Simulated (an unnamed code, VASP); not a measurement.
# Al2Se3 (alpha-Al2Se3 ferroelectric layer 3 layers, AB): VASP beside the unnamed code, part 2 of 2

Wanted: the spread between two codes on one cell, functional and k mesh. Of the first pair: The structure shown is the start of the unnamed-code relaxation below; VASP solves that cell, so the two are compared at the walk's first step.

VASP 6.6.1 and the unnamed code.

So far: The starting structure; the unnamed code: relaxation, PBE with D3(BJ).

### Step 3. VASP: single point, PBE with D3(BJ), start cell, pair 1

Level of this step: PBE with D3(BJ); plane waves and PAW (Se, Al) (VASP).

The same cell, functional, mesh and smearing now go to VASP, with its own data sets.

Lines of VASP's logs that name or quote its potential files are left out.

File INCAR:

```
SYSTEM = Al2Se3
PREC = Accurate
ENCUT = 400
EDIFF = 1E-06
NELM = 120
ISMEAR = -1
SIGMA = 0.05
LREAL = .FALSE.
ALGO = Normal
GGA = PE
IVDW = 12
NBANDS = 51
LORBIT = 11
LWAVE = .FALSE.
LCHARG = .FALSE.
ISIF = 2
LDIPOL = .TRUE.
IDIPOL = 3
DIPOL = 0.5 0.5 0.501
LVHAR = .TRUE.
LASPH = .TRUE.
GGA_COMPAT = .FALSE.
NELMDL = -8
KPAR = 4
```

File POSCAR:

```
Al2Se3
1.0
    3.7900000000      0.0000000000      0.0000000000
   -1.8950000000      3.2822360000      0.0000000000
    0.0000000000      0.0000000000     83.0363550000
Se Al
9 6
Direct
    0.0000001016      0.0000002031      0.3432231581
    0.3333334349      0.6666668698      0.3875409391
    0.0000001016      0.0000002031      0.4228523518
    0.6666667682      0.3333335365      0.4601853971
    0.0000001016      0.0000002031      0.5045031782
    0.6666667682      0.3333335365      0.5398146029
    0.0000001016      0.0000002031      0.5771476482
    0.3333334349      0.6666668698      0.6214654292
    0.0000001016      0.0000002031      0.6567768419
    0.3333334349      0.6666668698      0.3585175072
    0.6666667682      0.3333335365      0.4077987046
    0.0000001016      0.0000002031      0.4754797462
    0.3333334349      0.6666668698      0.5247609556
    0.3333334349      0.6666668698      0.5924419972
    0.6666667682      0.3333335365      0.6417231946
```

File KPOINTS:

```
Automatic mesh
0
Gamma
12 12 1
0 0 0
```

The projector-augmented-wave data sets are Se and Al (PBE family, release 64).

Launch:

```console
$ mpirun -np 4 vasp_std
```

Numbers of over 12 decimals in the logs are rounded to 6 here.

Output:

```text
[banner, memory and clock lines left out]
running    4 mpi-ranks, on    1 nodes
 distrk:  each k-point on    1 cores,    4 groups
 distr:  one band on    1 cores,    1 groups

 POSCAR found type information on POSCAR SeAl
 POSCAR found :  2 types and      15 ions
 LDA part: xc-table for (Slater+PW92), standard interpolation
|                                                                             |
|           W    W    AA    RRRRR   N    N  II  N    N   GGGG   !!!           |
|           W    W   A  A   R    R  NN   N  II  NN   N  G    G  !!!           |
|           W    W  A    A  R    R  N N  N  II  N N  N  G       !!!           |
|           W WW W  AAAAAA  RRRRR   N  N N  II  N  N N  G  GGG   !            |
|           WW  WW  A    A  R   R   N   NN  II  N   NN  G    G                |
|           W    W  A    A  R    R  N    N  II  N    N   GGGG   !!!           |
|                                                                             |
|     One of the lattice vectors is very long (>50 A), but AMIN is rather     |
|     large. This can spoil convergence since charge sloshing might occur     |
|     along the long lattice vector. If problems with convergence are         |
|     observed, try to decrease AMIN to a smaller value (e.g. 0.01).          |
|     Note: This warning only applies if the self-consistency cycle is        |
|     used.                                                                   |
|                                                                             |

 POSCAR, INCAR and KPOINTS ok, starting setup
 FFT: planning ... GRIDC
 FFT: planning ... GRID_SOFT
 FFT: planning ... GRID
 WAVECAR not read
 entering main loop
       N       E                     dE             d eps       ncg     rms          rms(c)
DAV:   1     0.477075314634E+03    0.47708E+03   -0.19807E+04  1994   0.823E+02
DAV:   2     0.114181866200E+02   -0.46566E+03   -0.44726E+03  2861   0.175E+02
DAV:   3    -0.641485867131E+02   -0.75567E+02   -0.74733E+02  2303   0.740E+01
DAV:   4    -0.673974804670E+02   -0.32489E+01   -0.32387E+01  2460   0.185E+01
DAV:   5    -0.674887981161E+02   -0.91318E-01   -0.91273E-01  2468   0.293E+00
DAV:   6    -0.674927194173E+02   -0.39213E-02   -0.39207E-02  2684   0.643E-01
DAV:   7    -0.674928800038E+02   -0.16059E-03   -0.16057E-03  2692   0.117E-01
DAV:   8    -0.674928868270E+02   -0.68232E-05   -0.68216E-05  2668   0.224E-02    0.101E+01
DAV:   9    -0.660391038529E+02    0.14538E+01   -0.18951E+00  2822   0.134E+01    0.689E+00
DAV:  10    -0.261665608240E+03   -0.19563E+03   -0.11838E+03  3478   0.462E+01    0.459E+01
DAV:  11    -0.536210143541E+02    0.20804E+03   -0.69623E+02  2938   0.391E+01    0.136E+01
DAV:  12    -0.669943128485E+02   -0.13373E+02   -0.14162E+02  2510   0.224E+01    0.577E+00
DAV:  13    -0.660869890483E+02    0.90732E+00   -0.41077E+01  2444   0.122E+01    0.227E+00
DAV:  14    -0.660274758065E+02    0.59513E-01   -0.15713E+00  2420   0.403E+00    0.125E+00
[...]
DAV:  49    -0.657975539394E+02    0.70265E-04   -0.81542E-05  2302   0.338E-02    0.541E-02
DAV:  50    -0.657975391850E+02    0.14754E-04   -0.12721E-05  2436   0.104E-02    0.528E-02
DAV:  51    -0.657975360212E+02    0.31639E-05   -0.46303E-07  1372   0.230E-03    0.528E-02
DAV:  52    -0.657975389756E+02   -0.29545E-05   -0.32259E-07  1576   0.585E-03    0.525E-02
DAV:  53    -0.657974324520E+02    0.10652E-03   -0.87471E-06  2365   0.253E-02    0.529E-02
DAV:  54    -0.657971333824E+02    0.29907E-03   -0.45163E-04  2338   0.143E-01    0.531E-02
DAV:  55    -0.657971648401E+02   -0.31458E-04   -0.17715E-04  2292   0.335E-02    0.547E-02
DAV:  56    -0.657971644160E+02    0.42411E-06   -0.60913E-06  2433   0.722E-03
   1 F= -.70074367E+02 E0= -.70070583E+02  d E =-.756874E-02
```

From OUTCAR (step 3):

```text
ion  position               nearest neighbor table
   1  0.000  0.000  0.343-  10 2.53  10 2.53  10 2.53
   2  0.333  0.667  0.388-  10 2.41  11 2.76  11 2.76  11 2.76
   3  0.000  0.000  0.423-  11 2.52  11 2.52  11 2.52
   4  0.667  0.333  0.460-  12 2.53  12 2.53  12 2.53
   5  0.000  0.000  0.505-  12 2.41  13 2.76  13 2.76  13 2.76
   6  0.667  0.333  0.540-  13 2.52  13 2.52  13 2.52
   7  0.000  0.000  0.577-  14 2.53  14 2.53  14 2.53
   8  0.333  0.667  0.621-  14 2.41  15 2.76  15 2.76  15 2.76
   9  0.000  0.000  0.657-  15 2.52  15 2.52  15 2.52
  10  0.333  0.667  0.359-   2 2.41   1 2.53   1 2.53   1 2.53
  11  0.667  0.333  0.408-   3 2.52   3 2.52   3 2.52   2 2.76   2 2.76   2 2.76
  12  0.000  0.000  0.475-   5 2.41   4 2.53   4 2.53   4 2.53
  13  0.333  0.667  0.525-   6 2.52   6 2.52   6 2.52   5 2.76   5 2.76   5 2.76
  14  0.333  0.667  0.592-   8 2.41   7 2.53   7 2.53   7 2.53
  15  0.667  0.333  0.642-   9 2.52   9 2.52   9 2.52   8 2.76   8 2.76   8 2.76

  LATTYP: Found a hexagonal cell.
 ALAT       =     3.7900000000
 C/A-ratio  =    21.9093284960

 Subroutine GETGRP returns: Found  6 space group operations
 (whereof  6 operations were pure point group operations)

The static configuration has the point symmetry C_3v.

 Found     19 irreducible k-points:

   k-points           NKPTS =     19   k-points in BZ     NKDIM =     19   number of bands    NBANDS=     51

   dimension x,y,z NGX =    28 NGY =   28 NGZ =  560
   dimension x,y,z NGXF=    56 NGYF=   56 NGZF= 1120

   ENCUT  =  400.0 eV  29.40 Ry    5.42 a.u.   6.18  6.18135.41*2*pi/ulx,y,z

   NELECT =      72.0000    total number of electrons

 k-points in reciprocal lattice and weights: Automatic mesh
   0.00000000  0.00000000  0.00000000       0.007
   0.08333333  0.00000000  0.00000000       0.042
   0.16666667 -0.00000000  0.00000000       0.042
   0.25000000  0.00000000  0.00000000       0.042
   0.33333333  0.00000000  0.00000000       0.042
   0.41666667  0.00000000  0.00000000       0.042
   0.50000000  0.00000000  0.00000000       0.021
   0.08333333  0.08333333  0.00000000       0.042
   0.16666667  0.08333333  0.00000000       0.083
[...]
0.33333333  0.25000000  0.00000000       0.083
   0.33333333  0.33333333  0.00000000       0.014

 dipolmoment           0.000000      0.000000      0.199814 electrons x Angstroem

 average (electrostatic) potential at core
       1 -61.5704       2 -60.6420       3 -60.3610       4 -60.7197       5 -59.8373
       6 -59.5913       7 -59.9748       8 -59.1291       9 -58.7788      10 -84.3895
      11 -83.6912      12 -83.5534      13 -82.9354      14 -82.7970      15 -82.1439

 E-fermi :  -1.6090

 k-point     1 :       0.0000    0.0000    0.0000
  band No.  band energies     occupation
    ...
     32      -2.4871      2.00000
     33      -2.0512      1.99971
     34      -2.0512      1.99971
     35      -1.7424      1.87017
     36      -1.7424      1.87017
     37      -1.5235      0.30622
     38      -0.6710      0.00000
     39      -0.0865      0.00000
     40       0.1910      0.00000
     41       0.6037      0.00000
    ...

 k-point     2 :       0.0833    0.0000    0.0000
  band No.  band energies     occupation
    ...
     32      -2.5652      2.00000
     33      -2.4473      2.00000
     34      -2.2520      1.99999
     35      -2.0256      1.99952
     36      -1.6884      1.66076
     37      -1.1582      0.00024
     38      -0.2739      0.00000
     39       0.2363      0.00000
     40       0.5517      0.00000
     41       0.8160      0.00000
    ...

 k-point     3 :       0.1667   -0.0000    0.0000
  band No.  band energies     occupation
    ...
     32      -2.8131      2.00000
     33      -2.6112      2.00000
     34      -2.5443      2.00000
     35      -2.4757      2.00000
     36      -1.7113      1.77112
     37      -0.7052      0.00000
     38       0.0446      0.00000
     39       0.2783      0.00000
     40       0.6613      0.00000
     41       0.8300      0.00000
    ...

 Edisp (eV)   -4.27720

  Total      -7.88518    -7.88518   -16.92124    -0.00000    -0.00000    -0.00000
  in kB     -12.23052   -12.23051   -26.24614    -0.00000    -0.00000    -0.00000
  external pressure =      -16.90 kB  Pullay stress =        0.00 kB

  energy-cutoff  :      400.00
  volume of cell :     1032.95
      direct lattice vectors                 reciprocal lattice vectors
     3.790000000  0.000000000  0.000000000     0.263852243  0.152335176  0.000000000
    -1.895000000  3.282236000  0.000000000     0.000000000  0.304670353  0.000000000
     0.000000000  0.000000000 83.036355000     0.000000000  0.000000000  0.012042918

 POSITION                                       TOTAL-FORCE (eV/Angst)
 -----------------------------------------------------------------------------------
      0.00000      0.00000     28.50000         0.000000      0.000000      1.153267
      0.00000      2.18816     32.17999         0.000000     -0.000000     -0.096702
      0.00000      0.00000     35.11212        -0.000000     -0.000000     -0.472071
      1.89500      1.09408     38.21212        -0.000000     -0.000000      1.240455
      0.00000      0.00000     41.89211         0.000000      0.000000     -0.036735
      1.89500      1.09408     44.82424        -0.000000     -0.000000     -0.445127
      0.00000      0.00000     47.92424         0.000000     -0.000000      1.214994
      0.00000      2.18816     51.60422         0.000000      0.000000     -0.119542
      0.00000      0.00000     54.53635         0.000000     -0.000000     -0.433242
      0.00000      2.18816     29.76999         0.000000      0.000000     -0.209337
      1.89500      1.09408     33.86212         0.000000     -0.000000     -0.411031
      0.00000      0.00000     39.48211        -0.000000     -0.000000     -0.294931
      0.00000      2.18816     43.57424         0.000000      0.000000     -0.434396
      0.00000      2.18816     49.19422         0.000000      0.000000     -0.315024
      1.89500      1.09408     53.28635         0.000000     -0.000000     -0.340579
 -----------------------------------------------------------------------------------
    total drift:                               -0.000001     -0.002288      0.000050

  FREE ENERGIE OF THE ION-ELECTRON SYSTEM (eV)
  ---------------------------------------------------
  free  energy   TOTEN  =       -70.0743674996 eV

  energy  without entropy=      -70.0667987612  energy(sigma->0) =      -70.07058313

 vacuum level on the upper side and lower side of the slab         4.570         1.666

 total charge
# of ion       s       p       d       tot
------------------------------------------
    1        1.463   2.367   0.024   3.854
    2        1.453   2.391   0.024   3.868
    3        1.462   2.385   0.026   3.874
    4        1.467   2.358   0.026   3.851
    5        1.452   2.393   0.024   3.869
    6        1.462   2.385   0.026   3.874
    7        1.467   2.357   0.026   3.851
    8        1.453   2.391   0.024   3.868
    9        1.462   2.380   0.025   3.868
   10        0.390   0.316   0.000   0.705
   11        0.362   0.298   0.000   0.661
   12        0.390   0.317   0.000   0.707
   13        0.360   0.299   0.000   0.659
   14        0.390   0.317   0.000   0.707
   15        0.361   0.299   0.000   0.660
--------------------------------------------------
tot         15.397  23.253   0.226  38.876

[... 3 further parts left out ...]
```

### Step 4. Side by side

Known differences besides the potentials themselves: the unnamed code cuts the interaction across the vacuum, VASP repeats the sheet with a dipole correction (LDIPOL); the data sets hold 162 valence electrons in the unnamed code (on its PAW soft_1 files) and 72 in VASP; the cutoff is 420 eV in the unnamed code and 400 eV in VASP. Total energies have different zeros and are not compared.

Forces on 7 of the 15 atoms, those with the largest forces and the largest differences (eV/Å; atoms numbered as in POSCAR):

| atom | unnamed code x, y, z | VASP x, y, z |
| --- | --- | --- |
| Se1 | 0.000, 0.000, 1.160 | 0.000, 0.000, 1.153 |
| Se3 | 0.000, 0.000, -0.484 | 0.000, 0.000, -0.472 |
| Se4 | 0.000, 0.000, 1.249 | 0.000, 0.000, 1.240 |
| Se6 | 0.000, 0.000, -0.456 | 0.000, 0.000, -0.445 |
| Se7 | 0.000, 0.000, 1.223 | 0.000, 0.000, 1.215 |
| Se9 | 0.000, 0.000, -0.443 | 0.000, 0.000, -0.433 |
| Al13 | 0.000, 0.000, -0.429 | 0.000, 0.000, -0.434 |

The forces differ by 4.3 meV/Å r.m.s., which is 1.2 % of the r.m.s. force of 0.355 eV/Å (both taken over all components). VASP's last cycles still show a density residual of 5e-03, so its state may not be settled. Where the cell holds vacuum, a pressure given here is an average over it and none of the material.

### Step 5. The unnamed code: relaxation, PBE with D3(BJ)

This run makes the geometry at which the two programs are then compared.

The structure compared here is the end of the unnamed-code relaxation.

This is the run of step 2 again, met here at its other cell.

### Step 6. VASP: single point, PBE with D3(BJ), relaxed cell, pair 2

The same cell, functional, mesh and smearing now go to VASP, with its own data sets.

INCAR is that of step 3.

File POSCAR:

```
Al2Se3
1.0
    3.7377095807      0.0000000000      0.0000000000
   -1.8688547904      3.2369514489      0.0000000000
    0.0000000000      0.0000000000     83.0363553837
Se Al
9 6
Direct
    1.0000000000      0.0000000000      0.3493993731
    0.3333333333      0.6666666667      0.3909698998
    1.0000000000      0.0000000000      0.4245956841
    0.6666666666      0.3333333334      0.4630796484
    1.0000000000      0.0000000000      0.5046092394
    0.6666666666      0.3333333334      0.5381913760
    1.0000000000      0.0000000000      0.5760178813
    0.3333333333      0.6666666667      0.6175728901
    1.0000000000      0.0000000000      0.6513835021
    0.3333333333      0.6666666667      0.3630386289
    0.6666666666      0.3333333334      0.4096343781
    1.0000000000      0.0000000000      0.4766326205
    0.3333333333      0.6666666667      0.5232153814
    0.3333333333      0.6666666667      0.5895820335
    0.6666666666      0.3333333334      0.6363091039
```

KPOINTS is that of step 3.

Launch:

```console
$ mpirun -np 4 vasp_std
```

Output:

```text
[banner, memory and clock lines left out]
running    4 mpi-ranks, on    1 nodes
[...]
LDA part: xc-table for (Slater+PW92), standard interpolation
 [... a notice as in an earlier step ...]

 POSCAR, INCAR and KPOINTS ok, starting setup
[...]
entering main loop
       N       E                     dE             d eps       ncg     rms          rms(c)
DAV:   1     0.483860071870E+03    0.48386E+03   -0.20036E+04  2034   0.825E+02
DAV:   2     0.903267235602E+01   -0.47483E+03   -0.45627E+03  2887   0.178E+02
DAV:   3    -0.648719702986E+02   -0.73905E+02   -0.73187E+02  2330   0.741E+01
DAV:   4    -0.678613082425E+02   -0.29893E+01   -0.29814E+01  2492   0.179E+01
[...]
DAV:  89    -0.661861627380E+02    0.28006E-04   -0.28207E-05  2347   0.345E-02    0.286E-02
DAV:  90    -0.661861615135E+02    0.12245E-05   -0.21251E-05  2307   0.123E-02    0.243E-02
DAV:  91    -0.661861609200E+02    0.59356E-06   -0.10362E-06  1798   0.360E-03
   1 F= -.70746411E+02 E0= -.70741425E+02  d E =-.997368E-02
```

Parts of OUTCAR (step 6):

```text
 Edisp (eV)   -4.56025

  Total       0.08166     0.08166     0.17822    -0.00000     0.00000     0.00000
  in kB       0.13023     0.13023     0.28421    -0.00000     0.00000     0.00000
  external pressure =        0.18 kB  Pullay stress =        0.00 kB

 POSITION                                       TOTAL-FORCE (eV/Angst)
 -----------------------------------------------------------------------------------
      0.00000      0.00000     29.01285         0.000000     -0.000000     -0.010272
     -0.00000      2.15797     32.46472        -0.000000     -0.000000      0.005672
      0.00000      0.00000     35.25688         0.000000     -0.000000      0.012885
      1.86885      1.07898     38.45245        -0.000000      0.000000     -0.011949
      0.00000      0.00000     41.90091         0.000000     -0.000000      0.006156
      1.86885      1.07898     44.68945        -0.000000      0.000000      0.014168
      0.00000      0.00000     47.83043         0.000000     -0.000000     -0.011959
     -0.00000      2.15797     51.28100         0.000000     -0.000000      0.008453
      0.00000      0.00000     54.08851         0.000000     -0.000000      0.014221
     -0.00000      2.15797     30.14540         0.000000      0.000000     -0.004965
      1.86885      1.07898     34.01455        -0.000000     -0.000000     -0.003531
      0.00000      0.00000     39.57784         0.000000     -0.000000     -0.004218
     -0.00000      2.15797     43.44590        -0.000000     -0.000000     -0.005088
     -0.00000      2.15797     48.95674        -0.000000     -0.000000     -0.004447
      1.86885      1.07898     52.83679        -0.000000      0.000000     -0.005124
 -----------------------------------------------------------------------------------
    total drift:                               -0.000001     -0.000000      0.000553

  FREE ENERGIE OF THE ION-ELECTRON SYSTEM (eV)
  ---------------------------------------------------
  free  energy   TOTEN  =       -70.7464114115 eV

  energy  without entropy=      -70.7364377360  energy(sigma->0) =      -70.74142457

[... 1 part as in an earlier step ...]

[... 2 further parts left out ...]
[key lines of the parts left out:]
E-fermi :  -1.5074
```

### Step 7. Comparison

What differs besides the data sets and the points named for the pairs above, as far as they apply: the data sets hold 162 valence electrons in the unnamed code (on its PAW soft_1 files) and 72 in VASP. Total energies have different zeros and are not compared.

The largest component of a force difference here is 14 meV/Å. VASP's last cycles still show a density residual of 2e-03, so its state may not be settled. Where the cell holds vacuum, a pressure given here is an average over it and none of the material.

### Step 8. Outcome

```json
{
 "r.m.s. force difference (single point, PBE with D3(BJ), start cell, pair 1)": "1.2 % of the r.m.s. force",
 "r.m.s. force difference (single point, PBE with D3(BJ), relaxed cell, pair 2)": "5.2 meV/Å"
}
```

What this shows: The r.m.s. force difference is 5.2 meV/Å (single point, PBE with D3(BJ), relaxed cell, pair 2), within the 12 meV/Å picked in this series as the mark of a large difference. The data sets hold unlike numbers of valence electrons (162 in the unnamed code and 72 in VASP), so part of the differences may come from the potentials. How closely two codes agree says nothing of how well the functional describes the real material.

[Lines on the potential files, build, host, timing and source positions are cut from VASP's logs without a mark.]

[Logs are printed without paths, hosts, clocks, repeated set-up lines and the standing remarks that a program may print on its own settings, such as how far it seeks lower states.]

[Hosts, paths, dates, database ids (printed as entryN), source tags and the programs' standing remarks are cut or masked in the printed files.]

[VASP runs that did not converge can be left out without a line of their own.]
